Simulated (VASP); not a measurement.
Wanted: the native input for a VASP 6.6.1 run.

| Quantity | Value |
| --- | --- |
| Task | single point |
| Functional | PBE |
| Potentials or basis | VASP PAW PBE potentials, release 64 (O) |
| Cutoff | 520 eV |
| k mesh | 16 × 16 × 16 |
| Occupations | gaussian, width 0.02 eV |
| Spin | no spin polarisation |
| Dipole correction | no |
| Further INCAR settings | ALGO = Normal; EDIFF = 1e-07; NBANDS = 13 |

The structure of O lies in POSCAR:

```
O
1.0
   -1.2048837593      1.2048837593      4.5506124238
    1.2048837593     -1.2048837593      4.5506124238
    1.2048837593      1.2048837593     -4.5506124238
O
2
Direct
    0.0666675022      0.0666675022      0.0000000000
    0.9333324978      0.9333324978      0.0000000000
```

One way to write it, as run:

INCAR

```
PREC = Accurate
ENCUT = 520
EDIFF = 1E-7
ISMEAR = 0
SIGMA = 0.02
LREAL = F
LASPH = T
NELM = 100
ALGO = Normal
ISIF = 2
LWAVE = F
LCHARG = T
GGA = PE
LELF = T
LVHAR = T
NBANDS = 13
```

KPOINTS

```
Automatic mesh
0
Gamma
  16 16 16
```

Potentials or basis: VASP PAW PBE potentials, release 64 (O).

Command:

```sh
$ cat potpaw_PBE.64/O/POTCAR > POTCAR
$ mpirun -np 1 vasp_std > vasp.out
```

It gave:

```json
{
  "Pressure": "2.7 GPa",
  "Largest force": "1.232 eV/Å",
  "Band gap on the k mesh": "zero (band 6 reaches 0.80 eV, above the bottom of band 7 at -1.59 eV)"
}
```

Caveat: the standard files for N, O and F lose accuracy on very short bonds; spin is off for a triplet molecule; forces of over 1 eV/Å act on the atoms, so gaps and moduli don't describe the material at rest.

It used 150 s of CPU time on 1 thread of Intel(R) Xeon(R) Platinum 8488C (Sapphire Rapids), on a shared host.
